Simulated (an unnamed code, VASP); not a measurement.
# Sn (buckled honeycomb sheet of Sn) in two plane-wave programs

Aim: how closely do two programs agree when they are given the same cell, functional and k mesh? Of the first pair: The structure shown is the end of the unnamed-code relaxation below.

Main program and level: unnamed code; plane waves, with VASP 6.6.1 beside it; PBE.

## 1. Set-up

The cell holds 2 atoms: 2 Sn. Cell: a = 4.680 Å, b = 4.680 Å, c = 13.700 Å, α = 90.0°, β = 90.0°, γ = 120.0°. As first built, before any earlier steps moved the atoms or strained the cell (in the runner's words): own sheet built from covalent radii; start for a relaxation. Vacuum lies along c.

## 2. The unnamed code: relaxation, PBE

The unnamed code runs on its PAW soft_1 files.

This run makes the geometry at which the two programs are then compared.

input.yaml

```yaml
crystal:
  lattice:
    - [4.6862649347, 2.903e-07, 0.0]
    - [-2.3431327187, 4.0584243371, 0.0]
    - [0.0, 0.0, 13.7]
  atoms:
    - { symbol: Sn, position: [0.3333333333, 0.6666666667, 0.5310798318] }
    - { symbol: Sn, position: [0.6666666667, 0.3333333333, 0.4689201682] }
kpoints:
  mp_grid: { grid: [6, 6, 1] }
scf:
  occupations: { method: fermi_dirac, width: 0.05 }
  max_iter: 100
  lower_state_search: "off"
hamiltonian:
  xc: pbe
  pseudopotentials: { kind: paw, paw: { folder: soft_1 } }
relax:
  adjacent_minimum: "off"
  f_tol: 0.01
  max_steps: 60
  cell: { fix: [c, alpha, beta] }
```

On the command line:

```
> dft run input.yaml --threads 4 --pin off --max-ram 10240MiB --backend cpu --events-out ev --progress --plain --runs-dir out
```

Numbers of over 12 decimals in the logs are rounded to 6 here.

Log:

```text
Engine: dft, aarch64-unknown-linux-gnu
Pseudopotentials: kind: paw
Pseudopotential: Sn, paw, valence charge 14, recommended cutoff 420 eV (normal), soft_1/Sn.paw
Functional definition: PBE
  parameter kappa = 0.804
  parameter beta = 0.066725
  exchange = pbe_x(kappa = kappa, mu = beta*pi^2/3)
  correlation = pbe_c(beta = beta)
Crystal: 2 atoms, lattice volume = 260.558 Å³
Basis set: ecut = 420 eV, 5091 PW (Γ), exchange–correlation on 64×64×192 points (8 copies of the dense FFT grid, shifted against one another)
Bands: 18, of which v1, the nominal top of the filled ones, is band 14 counted from 1 (13 counted from 0)
Symmetry: 12 space group operations
Space group: P-3m1 (ITA 164), of the structure as read, at distance tolerance 6.4e-5 Å
k-points: 7 of 36
Non-local potential: Sn, projectors of the file, l = 0: 2, l = 1: 2, l = 2: 2, l = 3: 1
PAW form: soft (Blöchl's): semilocal exchange-correlation on the pseudo side does not see the compensation charge
PAW one-centre angular grid: Sn, 590 points (default); XC on 64 Gauss nodes
Initial density: superposition of atomic densities (neutral atoms: chi_scale 0, normalization atom)
Initial wavefunctions: pseudopotential atomic-orbital guess
Functional: x = pbe(κ = 0.804, μ = 0.219515), c = pbe(β = 0.066725)
iter 1 solved again at ethr=1.43e-3 eV; its pass at ethr=3.10e-3 eV (dr2=4.01e-1 eV) is discarded
SCF iter   1: F=—  HF=-12047.773475 eV  |F-HF|=—  |Δ(HF+E_count)|=         —  Δρ=1.01e-2  dr2=4.05e-1  ethr=1.43e-3  ⟨swp⟩=1.0  Hψ=904  notcnv=0
preconditioner: auto → LDOS  [insulator: Δε(μ)=0.561 eV  Ē_g=7.167 eV  σ=0.050 eV  W_gap=0.57  n_scr=38 (ndim 8)  ℏωp=6.5 eV  f_vac=0.625  D(μ)=1.32/eV (n_scr^D=4)  ε∞_Penn≈1.8  β→1.0]
SCF iter   2: F=—  HF=-12047.667698 eV  |F-HF|=—  |Δ(HF+E_count)|=   1.06e-1  Δρ=3.14e-3  dr2=2.18e-2  ethr=1.43e-3  ⟨swp⟩=4.3  Hψ=278  notcnv=0
SCF iter   3: F=—  HF=-12047.675615 eV  |F-HF|=—  |Δ(HF+E_count)|=   7.92e-3  Δρ=1.37e-3  dr2=5.18e-3  ethr=7.78e-5  ⟨swp⟩=3.0  Hψ=308  notcnv=0
SCF iter   4: F=—  HF=-12047.674235 eV  |F-HF|=—  |Δ(HF+E_count)|=   1.38e-3  Δρ=2.62e-4  dr2=4.23e-4  ethr=1.85e-5  ⟨swp⟩=2.0  Hψ=249  notcnv=0
SCF iter   5: F=—  HF=-12047.674227 eV  |F-HF|=—  |Δ(HF+E_count)|=   7.89e-6  Δρ=8.54e-5  dr2=4.23e-5  ethr=1.51e-6  ⟨swp⟩=2.0  Hψ=164  notcnv=0
SCF iter   6: F=—  HF=-12047.674246 eV  |F-HF|=—  |Δ(HF+E_count)|=   1.93e-5  Δρ=1.89e-5  dr2=1.30e-6  ethr=1.51e-7  ⟨swp⟩=2.0  Hψ=155  notcnv=0
SCF iter   7: F=-12047.674246 eV  HF=-12047.674246 eV  |F-HF|=1.39e-8  |Δ(HF+E_count)|=   6.46e-9  Δρ=3.76e-6  dr2=6.80e-8  ethr=3.57e-10  ⟨swp⟩=4.1  Hψ=660  notcnv=0
SCF 1 converged in 7 iterations: F = -12047.674246 eV  dr2 = 6.80e-8
  greatest PAW one-centre occupation: 0.991 electrons in one spin orbital (limit 2), on the Sn atom at site 1 (counted from 0), in its partial waves of l = 2
relax step   1: F+E_penalty+E_count = -12047.67424615 eV  Δ(F+E_penalty+E_count) = +0.000e0 eV  max|allowed force component| = 7.113e-3 eV/Å  Δτ_max = 0.0000 Å  P = -0.039 GPa  Ω = 260.558 Å³  fix = [c, alpha, beta]  reactions: c -0.003 GPa  (7 SCF iters, dr2 threshold 1.00e-7 eV, accepted)
[...]
relax step   2: F+E_penalty+E_count = -12047.67441282 eV  Δ(F+E_penalty+E_count) = -1.667e-4 eV  max|allowed force component| = 1.665e-3 eV/Å  Δτ_max = 0.0000 Å  P = -0.008 GPa  Ω = 259.827 Å³  energy of the carried Pulay correction = +9.750e-6 eV  fix = [c, alpha, beta]  reactions: c +0.001 GPa  (5 SCF iters, dr2 threshold 7.92e-9 eV, accepted)
[...]
relax step   3: F+E_penalty+E_count = -12047.67440099 eV  Δ(F+E_penalty+E_count) = +1.184e-5 eV  max|allowed force component| = 1.664e-3 eV/Å  Δτ_max = 0.0000 Å  P = -0.008 GPa  Ω = 259.827 Å³  fix = [c, alpha, beta]  reactions: c +0.001 GPa  stress off target by 1.24e-2 GPa on what of the cell is left free  SCF on the basis re-selected at this cell (its energy is not comparable with the rows above)  (5 SCF iters)
basis re-selected at this cell: Δ(F+E_penalty+E_count) = +1.184e-5 eV, ΔP = -0.000 GPa vs the last step (what re-selecting the basis moved, of the pressure what is left beyond the Pulay correction that the steps carried, after the strain that the cell walked since its last selection, with what the two solves' SCF thresholds leave and, on support functions, any second-order correction that the steps lacked; it is no m [...]
SCF converged after 5 iterations
Free energy (F): -12047.674401 eV
Harris-Foulkes:  -12047.674401 eV  (|F-HF|=1.82e-12)
Internal energy: -12047.666292 eV  (E = F + TS)
E sigma→0 (E₀):  -12047.670347 eV
Entropy (-TS):   -0.008109 eV (-4.054 meV/atom)
Fermi energy:    -1.127812 eV
--- Per-component energies (eV) ---
  E_band       = -487.253146
  E_kinetic    = 333.348545
  E_local      = -8315.955825  (includes V_loc(G=0)·N_el)
  E_nonlocal   = 289.676467
  E_hartree    = 4004.912077
  E_xc         = -249.440584
  E_vxc        = -157.269126  (∫ρ·V_xc dr)
  E_paw        = -8738.568578  (= ΣΔE_a)
  E_vpaw       = -646.877833  (= ΣTr[D̂ρ^β])
  E_aug_tail   = 0.000585  (compensation charges beyond the density's cutoff)
  E_ewald      = 628.361021
  E_smearing   = -0.008109  (= −TS)
  E_closure    = 0.000000  (closes the sum)
  Σ components = -12047.674401   (vs F -12047.674401, Δ=0.00e0)
--- Forces (eV/Å), atoms counted from 1 ---
  atom   1  Sn     0.00000000    -0.00000000     0.00166439
  atom   2  Sn    -0.00000000     0.00000000    -0.00166439
  max |Σ_I F_I| component: 9.25e-18 eV/Å
--- Stress (GPa, compression-positive) ---
       -0.012398       0.000000      -0.000000
        0.000000      -0.012398       0.000000
       -0.000000       0.000000       0.001193
  P = ⅓ Tr σ = -0.0079 GPa (-0.079 kbar)
--- Relaxed structure (2 steps of the walk, 2 accepted, 1 SCFs on fresh bases) ---
  F+E_penalty+E_count = -12047.67440099 eV   max|allowed force component| = 1.664e-3 eV/Å   (the final SCF, on the basis selected at the relaxed cell)
  cell:  # Å, volume = 259.8274 Å³
    - [4.679688, 2.898596040690245e-7, 0]
    - [-2.339844, 4.052728, 0]
    - [0, 0, 13.7]
  atoms:
    - { symbol: Sn, position: [0.333333, 0.666667, 0.531080] }
    - { symbol: Sn, position: [0.666667, 0.333333, 0.468920] }
```

It took 1.7 s on 4 threads of Arm Neoverse V1, shared host; peak memory 0.45 GiB.

Reading the cycles: dr2 is the Hartree energy of the density residual (eV), the measure of convergence; HF is the Harris–Foulkes estimate of the energy, which meets the free energy F at convergence.

## 3. VASP: single point, PBE, cell relaxed in part, pair 1

The same cell, functional, mesh and smearing now go to VASP, with its own data sets.

Lines of VASP's logs that name or quote its potential files are left out.

INCAR

```
SYSTEM = Sn
PREC = Accurate
ENCUT = 500
EDIFF = 1E-06
NELM = 120
ISMEAR = -1
SIGMA = 0.05
LREAL = .FALSE.
ALGO = Normal
GGA = PE
NBANDS = 20
LORBIT = 11
LWAVE = .FALSE.
LCHARG = .FALSE.
ISIF = 2
LASPH = .TRUE.
GGA_COMPAT = .FALSE.
```

POSCAR

```
Sn
1.0
    4.6796878187      0.0000002899      0.0000000000
   -2.3398441604      4.0527283879      0.0000000000
    0.0000000000      0.0000000000     13.7000000000
Sn
2
Direct
    0.3333333333      0.6666666667      0.5310800743
    0.6666666667      0.3333333333      0.4689199257
```

KPOINTS

```
Automatic mesh
0
Gamma
6 6 1
0 0 0
```

The projector-augmented-wave data sets are Sn_d (PBE family, release 64).

On the command line:

```
> mpirun -np 1 vasp_std
```

Log:

```text
[banner, memory and clock lines left out]
running    1 mpi-ranks, on    1 nodes
 distrk:  each k-point on    1 cores,    1 groups
 distr:  one band on    1 cores,    1 groups

 POSCAR found type information on POSCAR Sn
 POSCAR found :  1 types and       2 ions
 LDA part: xc-table for (Slater+PW92), standard interpolation
 POSCAR, INCAR and KPOINTS ok, starting setup
 FFT: planning ... GRIDC
 FFT: planning ... GRID_SOFT
 FFT: planning ... GRID
 WAVECAR not read
 entering main loop
       N       E                     dE             d eps       ncg     rms          rms(c)
DAV:   1     0.181467168704E+03    0.18147E+03   -0.13359E+04   336   0.119E+03
DAV:   2     0.826765683379E+01   -0.17320E+03   -0.17022E+03   304   0.284E+02
DAV:   3    -0.639322545440E+01   -0.14661E+02   -0.14613E+02   340   0.108E+02
DAV:   4    -0.688007692541E+01   -0.48685E+00   -0.48635E+00   316   0.224E+01
DAV:   5    -0.690548902194E+01   -0.25412E-01   -0.25412E-01   416   0.461E+00    0.263E+00
DAV:   6    -0.683363765093E+01    0.71851E-01   -0.45527E-02   332   0.250E+00    0.155E+00
DAV:   7    -0.678786415921E+01    0.45773E-01   -0.12694E-01   356   0.325E+00    0.189E-01
DAV:   8    -0.678810917441E+01   -0.24502E-03   -0.20671E-02   316   0.183E+00    0.103E-01
DAV:   9    -0.678662940993E+01    0.14798E-02   -0.20360E-03   372   0.320E-01    0.596E-02
DAV:  10    -0.678619513778E+01    0.43427E-03   -0.17434E-04   376   0.208E-01    0.212E-02
DAV:  11    -0.678630947923E+01   -0.11434E-03   -0.24710E-04   312   0.685E-02    0.255E-02
DAV:  12    -0.678680568177E+01   -0.49620E-03   -0.17669E-04   360   0.108E-01    0.166E-02
DAV:  13    -0.678690119890E+01   -0.95517E-04   -0.20665E-05   336   0.499E-02    0.989E-03
DAV:  14    -0.678709068086E+01   -0.18948E-03   -0.15815E-05   300   0.315E-02    0.351E-03
DAV:  15    -0.678717641959E+01   -0.85739E-04   -0.56300E-06   260   0.146E-02    0.399E-03
DAV:  16    -0.678719140132E+01   -0.14982E-04   -0.11863E-06   264   0.111E-02    0.135E-03
DAV:  17    -0.678719537186E+01   -0.39705E-05   -0.28397E-07   252   0.406E-03    0.390E-04
DAV:  18    -0.678719582310E+01   -0.45124E-06   -0.35478E-08   224   0.214E-03
   1 F= -.67871958E+01 E0= -.67831302E+01  d E =-.813133E-02
```

Parts of OUTCAR (step 3):

```text
ion  position               nearest neighbor table
   1  0.333  0.667  0.531-   2 2.83   2 2.83   2 2.83
   2  0.667  0.333  0.469-   1 2.83   1 2.83   1 2.83

  LATTYP: Found a hexagonal cell.
 ALAT       =     4.6796878187
 C/A-ratio  =     2.9275457105

 Subroutine GETGRP returns: Found 12 space group operations
 (whereof 12 operations were pure point group operations)

The static configuration has the point symmetry D_3d.

 Found      7 irreducible k-points:

   k-points           NKPTS =      7   k-points in BZ     NKDIM =      7   number of bands    NBANDS=     20

   dimension x,y,z NGX =    36 NGY =   36 NGZ =  100
   dimension x,y,z NGXF=    72 NGYF=   72 NGZF=  200

   ENCUT  =  500.0 eV  36.75 Ry    6.06 a.u.   8.53  8.53 24.98*2*pi/ulx,y,z

   NELECT =      28.0000    total number of electrons

 k-points in reciprocal lattice and weights: Automatic mesh
   0.00000000  0.00000000  0.00000000       0.028
   0.16666667  0.00000000  0.00000000       0.167
   0.33333333 -0.00000000  0.00000000       0.167
   0.50000000  0.00000000  0.00000000       0.083
   0.16666667  0.16666667  0.00000000       0.167
   0.33333333  0.16666667  0.00000000       0.333
   0.33333333  0.33333333  0.00000000       0.056

 average (electrostatic) potential at core
       1-108.5386       2-108.5386

 E-fermi :  -1.7176

 k-point     1 :       0.0000    0.0000    0.0000
  band No.  band energies     occupation
    ...
     10     -22.7156      2.00000
     11     -10.9485      2.00000
     12      -4.8626      2.00000
     13      -1.9660      1.98620
     14      -1.9660      1.98620
     15      -1.5031      0.02708
     16       0.3190      0.00000
     17       1.5184      0.00000
     18       1.5184      0.00000
     19       2.4509      0.00000
    ...

 k-point     2 :       0.1667    0.0000    0.0000
  band No.  band energies     occupation
    ...
     10     -22.6916      2.00000
     11     -10.7144      2.00000
     12      -5.3493      2.00000
     13      -3.1618      2.00000
     14      -2.3759      2.00000
     15      -0.1989      0.00000
     16       0.2959      0.00000
     17       1.5723      0.00000
     18       2.2752      0.00000
     19       2.5819      0.00000
    ...

 k-point     3 :       0.3333   -0.0000    0.0000
  band No.  band energies     occupation
    ...
     10     -22.6636      2.00000
     11     -10.0493      2.00000
     12      -6.8435      2.00000
     13      -3.0620      2.00000
     14      -2.9548      2.00000
     15      -0.6360      0.00000
     16       0.0602      0.00000
     17       2.3098      0.00000
     18       3.4742      0.00000
     19       3.4923      0.00000
    ...

  Total       -0.0425346     -0.0425346     -0.0154184     -0.0000000      0.0000000     -0.0000000
  in kB       -0.2622815     -0.2622815     -0.0950750     -0.0000000      0.0000000     -0.0000000
  external PRESSURE =      -0.2065460 kB  Pullay stress =       0.0000000 kB

  energy-cutoff  :      500.00
  volume of cell :      259.83
      direct lattice vectors                 reciprocal lattice vectors
     4.679687819  0.000000290  0.000000000     0.213689460  0.123373685  0.000000000
    -2.339844160  4.052728388  0.000000000    -0.000000015  0.246747344  0.000000000
     0.000000000  0.000000000 13.700000000     0.000000000  0.000000000  0.072992701

 POSITION                                       TOTAL-FORCE (eV/Angst)
 -----------------------------------------------------------------------------------
     -0.00000      2.70182      7.27580        -0.000000     -0.000000      0.006048
      2.33984      1.35091      6.42420         0.000000      0.000000     -0.006048
 -----------------------------------------------------------------------------------
    total drift:                                0.000000     -0.000000      0.000000

  FREE ENERGIE OF THE ION-ELECTRON SYSTEM (eV)
  ---------------------------------------------------
  free  energy   TOTEN  =        -6.7871958231 eV

  energy  without entropy=       -6.7790644978  energy(sigma->0) =       -6.78313016

 total charge
# of ion       s       p       d       tot
------------------------------------------
    1        1.223   1.067   9.951  12.241
    2        1.223   1.067   9.951  12.241
--------------------------------------------------
tot          2.446   2.135  19.903  24.483

[... 3 further parts left out ...]
```

## 4. Differences

Known differences besides the potentials themselves: the cutoff is 420 eV in the unnamed code and 500 eV in VASP; the unnamed code's pressure holds a Pulay correction, VASP's none. Total energies have different zeros and are not compared.

The two programs side by side:

```
      quantity  unnamed  VASP  difference
pressure (GPa)   -0.01  -0.02       +0.01
```

The largest component of a force difference here is 4 meV/Å. Where the cell holds vacuum, a pressure given here is an average over it and none of the material.

## 5. The unnamed code: relaxation, PBE

The two programs are compared at the cell with which this relaxation starts, whose forces are those of its first step.

The structure compared here is the start of the unnamed-code relaxation; VASP solves that cell, so the two are compared at the walk's first step.

input.yaml, the sections that differ from step 2:

```yaml
crystal:
  lattice:
    - [4.659957, 0.0, 0.0]
    - [-2.329979, 4.035641, 0.0]
    - [0.0, 0.0, 13.7]
  atoms:
    - { symbol: Sn, position: [0.33333333, 0.66666667, 0.52554745] }
    - { symbol: Sn, position: [0.66666667, 0.33333333, 0.47445255] }
kpoints:
  mp_grid: { grid: [4, 4, 1] }
relax:
  adjacent_minimum: "off"
  f_tol: 0.05
  max_steps: 40
  cell: { fix: [c, alpha, beta] }
# scf, hamiltonian: as in step 2
```

On the command line:

```
> dft run input.yaml --threads 4 --pin off --max-ram 10240MiB --backend cpu --events-out ev --progress --plain --runs-dir out
```

Log:

```text
[...]
Crystal: 2 atoms, lattice volume = 257.641 Å³
Basis set: ecut = 420 eV, 5043 PW (Γ), exchange–correlation on 64×64×192 points (8 copies of the dense FFT grid, shifted against one another)
Bands: 18, of which v1, the nominal top of the filled ones, is band 14 counted from 1 (13 counted from 0)
Symmetry: 12 space group operations
[...]
k-points: 4 of 16
[...]
0.000000       0.011317       0.000000
       -0.000000       0.000000       0.000856
  P = ⅓ Tr σ = 0.0078 GPa (0.078 kbar)
--- Relaxed structure (5 steps of the walk, 4 accepted, 1 SCFs on fresh bases) ---
[...]
cell:  # Å, volume = 260.5583 Å³
    - [4.686265, 2.9030486409201924e-7, 0]
    - [-2.343133, 4.058424, 0]
    - [0, 0, 13.7]
  atoms:
    - { symbol: Sn, position: [0.333333, 0.666667, 0.531080] }
    - { symbol: Sn, position: [0.666667, 0.333333, 0.468920] }
[key lines of the parts left out:]
SCF converged after 5 iterations
Free energy (F): -12047.627989 eV
Fermi energy:    -1.104658 eV
```

Wall time 2.4 s (4 threads of Arm Neoverse V1, shared host); peak memory 0.42 GiB.

[end of part 1 of 2]

[Lines on the potential files, build, host, timing and source positions are cut from VASP's logs without a mark.]

[Logs are printed without paths, hosts, clocks, repeated set-up lines and the standing remarks that a program may print on its own settings, such as how far it seeks lower states.]

[Hosts, paths, dates, database ids (printed as entryN), source tags and the programs' standing remarks are cut or masked in the printed files.]

[VASP runs that did not converge can be left out without a line of their own.]
